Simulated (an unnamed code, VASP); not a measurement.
# InP: VASP beside the unnamed code

Wanted: the spread between two codes on one cell, functional and k mesh. The cell is taken from a series of runs on this material, whose earlier steps may have relaxed, scaled, displaced or heated it; both programs get it as it stands.

Program: the unnamed code. Level of theory: plane waves, with VASP 6.6.1 beside it; PBEsol. Results are calculated unless marked as measured.

## Step 1: Starting point

Symmetry: P6_3mc, No. 186, hexagonal system. The conventional cell has a = 4.150 Å, b = 4.150 Å, c = 6.777 Å, α = 90.00°, β = 90.00°, γ = 120.00°. Nearest to In lie 4 P at 2.54 Å. Nearest to P lie 4 In at 2.54 Å. Farther neighbours are not listed.

## Step 2: VASP: relaxation of cell and atoms, PBEsol, pair 1

The relaxed volume is the usual yardstick between codes: in a stiff, nearly cubic crystal its relative difference is about their pressure difference at one cell divided by the bulk modulus.

Lines of VASP's logs that name or quote its potential files are left out.

INCAR

```
SYSTEM = InP
PREC = Accurate
ENCUT = 500
EDIFF = 1E-07
NELM = 120
ISMEAR = -1
SIGMA = 0.02
LREAL = .FALSE.
ALGO = Normal
GGA = PS
NBANDS = 24
LORBIT = 11
LWAVE = .FALSE.
LCHARG = .FALSE.
ISIF = 3
IBRION = 2
NSW = 80
EDIFFG = -0.005
LASPH = .TRUE.
GGA_COMPAT = .FALSE.
NELMIN = 4
EFERMI = MIDGAP
KPAR = 4
```

POSCAR

```
InP
1.0
    4.1500000000      0.0000000000      0.0000000000
   -2.0750000000      3.5940054300      0.0000000000
    0.0000000000      0.0000000000      6.7769216200
In P
2 2
Direct
    0.3333333433      0.6666666767      0.0000000000
    0.6666666767      0.3333333433      0.5000000000
    0.3333333433      0.6666666767      0.3750000000
    0.6666666767      0.3333333433      0.8750000000
```

KPOINTS

```
Automatic mesh
0
Gamma
9 9 5
0 0 0
```

The projector-augmented-wave data sets are In_d and P (PBE family, release 64).

The run is started by

```
$ mpirun -np 4 vasp_std
```

Numbers of over 12 decimals in the logs are rounded to 6 here.

Output:

```text
[banner, memory and clock lines left out]
running    4 mpi-ranks, on    1 nodes
 distrk:  each k-point on    1 cores,    4 groups
 distr:  one band on    1 cores,    1 groups

 POSCAR found type information on POSCAR InP
 POSCAR found :  2 types and       4 ions
|                                                                             |
|               ----> ADVICE to this user running VASP <----                  |
|                                                                             |
|     You enforced a specific xc type in the INCAR file but a different       |
|     [... a line on the potential file left out ...]
|     I HOPE YOU KNOW WHAT YOU ARE DOING!                                     |
|                                                                             |

 LDA part: xc-table for (Slater+PW92), standard interpolation
 POSCAR, INCAR and KPOINTS ok, starting setup
 FFT: planning ... GRIDC
 FFT: planning ... GRID_SOFT
 FFT: planning ... GRID
 WAVECAR not read
 entering main loop
       N       E                     dE             d eps       ncg     rms          rms(c)
DAV:   1     0.292880655046E+03    0.29288E+03   -0.16681E+04  1728   0.169E+03
DAV:   2     0.866630363571E+01   -0.28421E+03   -0.27804E+03  1752   0.400E+02
DAV:   3    -0.181179916814E+02   -0.26784E+02   -0.26471E+02  2240   0.137E+02
DAV:   4    -0.190564851100E+02   -0.93849E+00   -0.93764E+00  2024   0.282E+01
DAV:   5    -0.191067133232E+02   -0.50228E-01   -0.50226E-01  2760   0.571E+00    0.786E+00
DAV:   6    -0.183578767393E+02    0.74884E+00   -0.15593E+00  2368   0.179E+01    0.445E+00
DAV:   7    -0.183003679541E+02    0.57509E-01   -0.59576E-01  2752   0.516E+00    0.146E+00
DAV:   8    -0.182928888106E+02    0.74791E-02   -0.77248E-02  2576   0.320E+00    0.599E-01
DAV:   9    -0.182922870868E+02    0.60172E-03   -0.89015E-03  2512   0.142E+00    0.219E-01
DAV:  10    -0.182924798678E+02   -0.19278E-03   -0.69982E-04  2264   0.212E-01    0.141E-01
DAV:  11    -0.182925539794E+02   -0.74112E-04   -0.44725E-04  2344   0.217E-01    0.120E-01
DAV:  12    -0.182925561969E+02   -0.22175E-05   -0.40553E-05  2016   0.403E-02    0.407E-02
DAV:  13    -0.182925563953E+02   -0.19848E-06   -0.36664E-06  2624   0.104E-02    0.255E-02
DAV:  14    -0.182925571255E+02   -0.73013E-06   -0.99397E-07  1664   0.715E-03    0.642E-03
DAV:  15    -0.182925572100E+02   -0.84497E-07   -0.45520E-07  1992   0.386E-03
   1 F= -.18292557E+02 E0= -.18292557E+02  d E =-.182926E+02
[...]
2 F= -.18293243E+02 E0= -.18293243E+02  d E =-.685383E-03
[...]
3 F= -.18293409E+02 E0= -.18293409E+02  d E =-.851715E-03
[...]
4 F= -.18293474E+02 E0= -.18293474E+02  d E =-.655524E-04
 trial-energy change:   -0.000066  1 .order   -0.000065   -0.000079   -0.000052
 step:   2.7570(harm=  2.7570)  dis= 0.00226  next Energy=   -18.293525 (dE=-0.116E-03)
 bond charge predicted
       N       E                     dE             d eps       ncg     rms          rms(c)
DAV:   1    -0.182937623967E+02   -0.28796E-03   -0.33600E-02  2032   0.116E+00    0.107E-01
DAV:   2    -0.182936208542E+02    0.14154E-03   -0.16314E-03  2784   0.463E-01    0.599E-02
DAV:   3    -0.182935370861E+02    0.83768E-04   -0.16746E-04  2760   0.137E-01    0.249E-02
DAV:   4    -0.182935237995E+02    0.13287E-04   -0.36266E-05  2680   0.672E-02    0.134E-02
DAV:   5    -0.182935238248E+02   -0.25294E-07   -0.42338E-06  2424   0.223E-02    0.494E-03
DAV:   6    -0.182935239193E+02   -0.94515E-07   -0.44101E-07  1984   0.613E-03
   5 F= -.18293524E+02 E0= -.18293524E+02  d E =-.114994E-03
 curvature:  -1.42 expect dE=-0.321E-05 dE for cont linesearch -0.414E-07
 trial: gam= 0.04243 g(F)=  0.396E-06 g(S)=  0.187E-05 ort =-0.159E-05 (trialstep = 0.130E+01)
 search vector abs. value=  0.229E-05
 reached required accuracy - stopping structural energy minimisation
```

Parts of OUTCAR (step 2):

```text
ion  position               nearest neighbor table
   1  0.333  0.667  0.000-   3 2.54   4 2.54   4 2.54   4 2.54
   2  0.667  0.333  0.500-   4 2.54   3 2.54   3 2.54   3 2.54
   3  0.333  0.667  0.375-   1 2.54   2 2.54   2 2.54   2 2.54
   4  0.667  0.333  0.875-   2 2.54   1 2.54   1 2.54   1 2.54

  LATTYP: Found a hexagonal cell.
 ALAT       =     4.1500000000
 C/A-ratio  =     1.6329931614

 Subroutine GETGRP returns: Found 12 space group operations
 (whereof  6 operations were pure point group operations)

The static configuration has the point symmetry C_3v.
 The point group associated with its full space group is C_6v.

 Found     36 irreducible k-points:

   k-points           NKPTS =     36   k-points in BZ     NKDIM =     36   number of bands    NBANDS=     24

   dimension x,y,z NGX =    30 NGY =   30 NGZ =   50
   dimension x,y,z NGXF=    60 NGYF=   60 NGZF=  100

   ENCUT  =  500.0 eV  36.75 Ry    6.06 a.u.   7.57  7.57 12.36*2*pi/ulx,y,z

   NELECT =      36.0000    total number of electrons

 k-points in reciprocal lattice and weights: Automatic mesh
   0.00000000  0.00000000  0.00000000       0.002
   0.11111111  0.00000000  0.00000000       0.015
   0.22222222  0.00000000  0.00000000       0.015
   0.33333333  0.00000000  0.00000000       0.015
   0.44444444  0.00000000  0.00000000       0.015
   0.11111111  0.11111111  0.00000000       0.015
   0.22222222  0.11111111  0.00000000       0.030
   0.33333333  0.11111111  0.00000000       0.030
   0.44444444  0.11111111  0.00000000       0.015
[...]
0.33333333  0.22222222  0.40000000       0.059
   0.33333333  0.33333333  0.40000000       0.010

 average (electrostatic) potential at core
       1 -95.5736       2 -95.5736       3 -82.8252       4 -82.8252

 E-fermi :   5.3757

 k-point     1 :       0.0000    0.0000    0.0000
  band No.  band energies     occupation
    ...
     14       4.0115      2.00000
     15       4.0115      2.00000
     16       4.9399      2.00000
     17       5.0500      2.00000
     18       5.0500      2.00000
     19       5.6860      0.00000
     20       6.1777      0.00000
     21       8.9300      0.00000
     22       8.9300      0.00000
     23       9.2200      0.00000
    ...

 k-point     2 :       0.1111    0.0000    0.0000
  band No.  band energies     occupation
    ...
     14       3.1666      2.00000
     15       3.7989      2.00000
     16       3.9279      2.00000
     17       4.8056      2.00000
     18       4.9166      2.00000
     19       6.5728      0.00000
     20       6.9014      0.00000
     21       8.6879      0.00000
     22       9.1699      0.00000
     23       9.4522      0.00000
    ...

 k-point     3 :       0.2222    0.0000    0.0000
  band No.  band energies     occupation
    ...
     14       1.9544      2.00000
     15       2.5307      2.00000
     16       3.3575      2.00000
     17       4.3774      2.00000
     18       4.5914      2.00000
     19       7.1821      0.00000
     20       7.3076      0.00000
     21       9.0191      0.00000
     22       9.4602      0.00000
     23       9.6110      0.00000
    ...

  Total        0.0086340      0.0086340     -0.0024702      0.0000000      0.0000000      0.0000000
  in kB        0.1363224      0.1363224     -0.0390029      0.0000000      0.0000000      0.0000000
  external PRESSURE =       0.0778806 kB  Pullay stress =       0.0000000 kB

  energy-cutoff  :      500.00
  volume of cell :      101.47
      direct lattice vectors                 reciprocal lattice vectors
     4.148026702  0.000000000  0.000000000     0.241078487  0.139186729 -0.000000000
    -2.074013351  3.592296504  0.000000000     0.000000000  0.278373458 -0.000000000
     0.000000000  0.000000000  6.809886231     0.000000000  0.000000000  0.146845331

 POSITION                                       TOTAL-FORCE (eV/Angst)
 -----------------------------------------------------------------------------------
      0.00000      2.39486      0.00142        -0.000000      0.000000      0.001433
      2.07401      1.19743      3.40636         0.000000      0.000000      0.001433
      0.00000      2.39486      2.55229         0.000000      0.000000     -0.001433
      2.07401      1.19743      5.95723        -0.000000     -0.000000     -0.001433
 -----------------------------------------------------------------------------------
    total drift:                               -0.000013     -0.000022      0.000227

  FREE ENERGIE OF THE ION-ELECTRON SYSTEM (eV)
  ---------------------------------------------------
  free  energy   TOTEN  =       -18.2935239193 eV

  energy  without entropy=      -18.2935239187  energy(sigma->0) =      -18.29352392

 reached required accuracy - stopping structural energy minimisation

 total charge
# of ion       s       p       d       tot
------------------------------------------
    1        0.827   0.766   9.900  11.493
    2        0.827   0.766   9.900  11.493
    3        1.028   1.476   0.000   2.503
    4        1.028   1.476   0.000   2.503
--------------------------------------------------
tot          3.709   4.482  19.800  27.992

[... 3 further parts left out ...]
```

## Step 3: unnamed code: relaxation of cell and atoms, PBEsol, pair 1

The unnamed code runs on its PAW soft_1 files.

The same cell, functional, mesh and smearing now go to the unnamed code.

input.yaml

```yaml
crystal:
  lattice:
    - [4.15, 0.0, 0.0]
    - [-2.075, 3.59400543, 0.0]
    - [0.0, 0.0, 6.77692162]
  atoms:
    - { symbol: In, position: [0.33333333, 0.66666667, 0.0] }
    - { symbol: In, position: [0.66666667, 0.33333333, 0.5] }
    - { symbol: P, position: [0.33333333, 0.66666667, 0.375] }
    - { symbol: P, position: [0.66666667, 0.33333333, 0.875] }
kpoints:
  mp_grid: { grid: [9, 9, 5] }
scf:
  occupations: { method: fermi_dirac, width: 0.02 }
hamiltonian:
  xc: pbesol
  pseudopotentials: { kind: paw, paw: { folder: soft_1 }, xc_functional: pbe }
basis:
  ecutwfc: 600
output:
  forces: true
  stress: true
  write_density: true
  write_potential: true
  elf: true
  volumetric_format: npy
relax:
  f_tol: 0.005
  max_steps: 70
  cell: { stress_tol: 0.02, p_target: 0 }
```

The run is started by

```
$ dft run input.yaml --threads 4 --pin off --max-ram 10240MiB --backend cpu --events-out ev --progress --plain --runs-dir out
```

Output:

```text
Engine: dft, aarch64-unknown-linux-gnu
Pseudopotentials: kind: paw
Pseudopotential: In, paw, valence charge 13, recommended cutoff 420 eV (normal), soft_1/In.paw
Pseudopotential: P, paw, valence charge 5, recommended cutoff 420 eV (normal), soft_1/P.paw
Functional definition: PBEsol
  exchange = pbesol_x
  correlation = pbesol_c
Crystal: 4 atoms, lattice volume = 101.079 Å³
Basis set: ecut = 600 eV, 3357 PW (Γ), exchange–correlation on 72×72×120 points (8 copies of the dense FFT grid, shifted against one another)
Bands: 22, of which v1, the nominal top of the filled ones, is band 18 counted from 1 (17 counted from 0)
Symmetry: 12 space group operations
Space group: P63mc (ITA 186), of the structure as read, at distance tolerance 4.7e-5 Å
k-points: 36 of 405 (time reversal used)
Non-local potential: In, projectors of the file, l = 0: 2, l = 1: 2, l = 2: 2, l = 3: 1
Non-local potential: P, projectors of the file, l = 0: 2, l = 1: 2, l = 2: 1
PAW form: soft (Blöchl's): semilocal exchange-correlation on the pseudo side does not see the compensation charge
PAW frozen core: In, regenerated for the run's functional, and the local potential with it (the file was generated under x = pbe(κ = 0.804, μ = 0.219515), c = pbe(β = 0.066725))
PAW frozen core: P, regenerated for the run's functional, and the local potential with it (the file was generated under x = pbe(κ = 0.804, μ = 0.219515), c = pbe(β = 0.066725))
PAW one-centre angular grid: In, 590 points (default); XC on 64 Gauss nodes
PAW one-centre angular grid: P, 110 points (default); XC on 64 Gauss nodes
Initial density: superposition of atomic densities (chi_scale 0.1, normalization cell, long waves kept (reshape's long-wave potential 0.00 eV rms))
Initial wavefunctions: pseudopotential atomic-orbital guess
Functional: x = pbesol(κ = 0.804, μ = 0.123457), c = pbesol(β = 0.046)
SCF iter   1: F=—  HF=-12532.277725 eV  |F-HF|=—  |Δ(HF+E_count)|=         —  Δρ=3.29e-2  dr2=1.53e0  ethr=3.10e-3  ⟨swp⟩=7.8  Hψ=4500  notcnv=0
preconditioner: auto → Resta (q_TF=auto, 2.297 Å⁻¹)  ε∞=3.9  [insulator: Δε(μ)=0.960 eV  Ē_g=12.959 eV  σ=0.020 eV  W_gap=1.00  n_scr=22 (ndim 8)  ℏωp=22.2 eV  f_vac=0.000  D(μ)=0.00/eV (n_scr^D=0)  ε∞_Penn≈3.9]
SCF iter   2: F=—  HF=-12531.895234 eV  |F-HF|=—  |Δ(HF+E_count)|=   3.82e-1  Δρ=1.78e-2  dr2=3.19e-1  ethr=3.10e-3  ⟨swp⟩=3.4  Hψ=1496  notcnv=0
SCF iter   3: F=—  HF=-12531.835135 eV  |F-HF|=—  |Δ(HF+E_count)|=   6.01e-2  Δρ=4.02e-3  dr2=1.98e-2  ethr=8.87e-4  ⟨swp⟩=2.2  Hψ=1103  notcnv=0
SCF iter   4: F=—  HF=-12531.836101 eV  |F-HF|=—  |Δ(HF+E_count)|=   9.67e-4  Δρ=8.70e-4  dr2=1.28e-3  ethr=5.50e-5  ⟨swp⟩=3.2  Hψ=1410  notcnv=0
SCF iter   5: F=—  HF=-12531.837014 eV  |F-HF|=—  |Δ(HF+E_count)|=   9.13e-4  Δρ=3.35e-4  dr2=1.38e-4  ethr=3.56e-6  ⟨swp⟩=2.8  Hψ=1536  notcnv=0
SCF iter   6: F=—  HF=-12531.837187 eV  |F-HF|=—  |Δ(HF+E_count)|=   1.73e-4  Δρ=4.73e-5  dr2=2.29e-6  ethr=3.82e-7  ⟨swp⟩=3.0  Hψ=1508  notcnv=0
SCF iter   7: F=—  HF=-12531.837177 eV  |F-HF|=—  |Δ(HF+E_count)|=   1.03e-5  Δρ=9.48e-6  dr2=1.30e-7  ethr=6.36e-9  ⟨swp⟩=3.0  Hψ=1354  notcnv=0
SCF iter   8: F=-12531.837177 eV  HF=-12531.837177 eV  |F-HF|=4.09e-9  |Δ(HF+E_count)|=   1.65e-7  Δρ=1.85e-6  dr2=4.43e-9  ethr=2.78e-10  ⟨swp⟩=10.4  Hψ=5451  notcnv=0
SCF 1 converged in 8 iterations: F = -12531.837177 eV  dr2 = 4.43e-9
  greatest PAW one-centre occupation: 0.981 electrons in one spin orbital (limit 2), on the In atom at site 0 (counted from 0), in its partial waves of l = 2
relax step   1: F+E_penalty+E_count = -12531.83717695 eV  Δ(F+E_penalty+E_count) = +0.000e0 eV  max|allowed force component| = 2.504e-2 eV/Å  Δτ_max = 0.0000 Å  P = +0.306 GPa  Ω = 101.079 Å³  (8 SCF iters, dr2 threshold 1.00e-7 eV, accepted)
[...]
relax step   2: F+E_penalty+E_count = -12531.83810772 eV  Δ(F+E_penalty+E_count) = -9.308e-4 eV  max|allowed force component| = 6.204e-3 eV/Å  Δτ_max = 0.0029 Å  P = -0.070 GPa  Ω = 101.633 Å³  energy of the carried Pulay correction = -1.407e-5 eV  (4 SCF iters, dr2 threshold 4.00e-7 eV, accepted)
[...]
relax step   3: F+E_penalty+E_count = -12531.83820322 eV  Δ(F+E_penalty+E_count) = -9.550e-5 eV  max|allowed force component| = 2.456e-3 eV/Å  Δτ_max = 0.0013 Å  P = -0.002 GPa  Ω = 101.534 Å³  energy of the carried Pulay correction = -1.155e-5 eV  (4 SCF iters, dr2 threshold 6.47e-8 eV, accepted)
[...]
relax step   4: F+E_penalty+E_count = -12531.83821480 eV  Δ(F+E_penalty+E_count) = -1.158e-5 eV  max|allowed force component| = 2.449e-3 eV/Å  Δτ_max = 0.0000 Å  P = -0.002 GPa  Ω = 101.534 Å³  stress off target by 4.76e-3 GPa  SCF on the basis re-selected at this cell (its energy is not comparable with the rows above)  (6 SCF iters)
basis re-selected at this cell: Δ(F+E_penalty+E_count) = -1.158e-5 eV, ΔP = +0.000 GPa vs the last step (what re-selecting the basis moved, of the pressure what is left beyond the Pulay correction that the steps carried, after the strain that the cell walked since its last selection, with what the two solves' SCF thresholds leave and, on support functions, any second-order correction that the steps lacked; it is no m [...]
SCF converged after 6 iterations
Free energy (F): -12531.838215 eV
Harris-Foulkes:  -12531.838215 eV  (|F-HF|=5.46e-12)
Internal energy: -12531.838215 eV  (E = F + TS)
E sigma→0 (E₀):  -12531.838215 eV
Fermi energy:    7.186165 eV
--- Per-component energies (eV) ---
  E_band       = -109.784133
  E_kinetic    = 575.015121
  E_local      = -2679.250784  (includes V_loc(G=0)·N_el)
  E_nonlocal   = 722.119060
  E_hartree    = 1072.378752
  E_xc         = -426.729426
  E_vxc        = -300.266392  (∫ρ·V_xc dr)
  E_paw        = -9363.930856  (= ΣΔE_a)
  E_vpaw       = -572.158553  (= ΣTr[D̂ρ^β])
  E_aug_tail   = -0.000123  (compensation charges beyond the density's cutoff)
  E_ewald      = -2432.003959
  E_core_change = 0.563999  (= ΣΔE_core)
  E_smearing   = -0.000000  (= −TS)
  E_closure    = -0.000000  (closes the sum)
  Σ components = -12531.838215   (vs F -12531.838215, Δ=0.00e0)
--- Forces (eV/Å), atoms counted from 1 ---
  atom   1  In     0.00000000    -0.00000000    -0.00244878
  atom   2  In     0.00000000     0.00000000    -0.00244878
  atom   3  P     -0.00000000    -0.00000000     0.00244890
  atom   4  P      0.00000000     0.00000000     0.00244890
  max |Σ_I F_I| component: 2.39e-7 eV/Å
--- Stress (GPa, compression-positive) ---
       -0.004759       0.000000       0.000000
        0.000000      -0.004759       0.000000
        0.000000       0.000000       0.004663
  P = ⅓ Tr σ = -0.0016 GPa (-0.016 kbar)
--- Band table (eV; the first three rows and the last of 36) ---
  k-point 0: bands = [... 14 lower, 5.8266, 6.7529, 6.8637, 6.8637, 7.4945, 7.9904, 10.7382, 10.7382]
  k-point 1: bands = [... 14 lower, 5.9094, 5.9094, 6.7430, 6.7430, 8.0943, 8.4072, 10.8401, 10.8401]
  k-point 2: bands = [... 14 lower, 6.1391, 6.1391, 6.4543, 6.4543, 8.3871, 8.7181, 11.1321, 11.1321]
  k-point 35: bands = [... 14 lower, 3.3544, 3.8217, 5.2712, 5.2712, 9.4829, 9.4829, 10.7733, 12.0511]
--- Relaxed structure (3 steps of the walk, 3 accepted, 1 SCFs on fresh bases) ---
  F+E_penalty+E_count = -12531.83821480 eV   max|allowed force component| = 2.449e-3 eV/Å   (the final SCF, on the basis selected at the relaxed cell)
  cell:  # Å, volume = 101.5336 Å³
    - [4.148969, 0.0, 0]
    - [-2.074484, 3.593112, 0]
    - [0, 0.0, 6.810810]
  atoms:
    - { symbol: In, position: [0.333333, 0.666667, 0.000239092] }
    - { symbol: In, position: [0.666667, 0.333333, 0.500239] }
    - { symbol: P, position: [0.333333, 0.666667, 0.374761] }
    - { symbol: P, position: [0.666667, 0.333333, 0.874761] }
```

Together with a second run for the bands and any earlier pass of the relaxation (not shown), it took 15 s on 4 threads of Arm Neoverse V2, shared host.

In the SCF lines HF is the Harris–Foulkes energy and dr2 the Hartree energy of the density residual, in eV; the loop may stop once dr2 is under the threshold and the program's other checks hold. Hψ counts applications of the Hamiltonian.

## Step 4: Side by side

Known differences besides the potentials themselves: the cutoff is 600 eV in the unnamed code and 500 eV in VASP; the unnamed code makes its cores anew for this functional, VASP keeps those of its PBE data sets; the unnamed code adds a Pulay correction to the stress that steers its cell, VASP none. Total energies have different zeros and are not compared.

Compared:

| quantity | unnamed code | VASP | difference |
| --- | --- | --- | --- |
| volume (Å³) | 101.53 | 101.47 | +0.06 % |
| edge a after relaxation, in the typed setting (Å) | 4.149 | 4.148 | +0.02 % |
| edge c after relaxation, in the typed setting (Å) | 6.811 | 6.810 | +0.01 % |

(Part 1 of 2 ends here.)

[Lines on the potential files, build, host, timing and source positions are cut from VASP's logs without a mark.]

[Logs are printed without paths, hosts, clocks, repeated set-up lines and the standing remarks that a program may print on its own settings, such as how far it seeks lower states.]

[Hosts, paths, dates, database ids (printed as entryN), source tags and the programs' standing remarks are cut or masked in the printed files.]

[VASP runs that did not converge can be left out without a line of their own.]
